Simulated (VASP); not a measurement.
Consider the following.

```yaml
crystal:
  lattice:
    - [4.01297, 0.00000, 0.00000]
    - [0.00000, 4.01297, 0.00000]
    - [0.00000, 0.00000, 4.11029]
  atoms:
    - { symbol: K, position: [0.50000, 0.50000, 0.49995] }
    - { symbol: Nb, position: [0.00000, 0.00000, 0.01492] }
    - { symbol: O, position: [0.50000, 0.00000, 0.97414] }
    - { symbol: O, position: [0.00000, 0.50000, 0.97414] }
    - { symbol: O, position: [0.00000, 0.00000, 0.47165] }
```

All values below come from revPBE GGA, VASP's PBE PAW potentials (set 64) (plane waves; VASP 6.6.1). Run with 520 eV cut-off, 5×5×5 Γ-centred mesh, Gaussian smearing of 0.050 eV, potentials K_sv Nb_sv O.

Task: Give the force on each atom (eV/Å).

Result: 
| atom | Fx | Fy | Fz |
|---|---|---|---|
| K1 | 0.000 | 0.000 | -0.032 |
| Nb2 | 0.000 | 0.000 | 0.269 |
| O3 | 0.000 | 0.000 | 0.078 |
| O4 | 0.000 | 0.000 | 0.078 |
| O5 | 0.000 | 0.000 | -0.394 |

Task: Give the stress tensor in GPa (positive for a compressed cell).

Result: 
```
2.38  0.00  0.00
0.00  2.38  0.00
0.00  0.00  2.69
```
The pressure is its mean diagonal, 2.48 GPa.

The structure comes from a computed database's KNbO3 entry (P4mm); how it stands against other phases isn't given here. The cell was not relaxed at this level. The run is one of a series of settings (GGA = RE against the base run), some of them coarse on purpose.
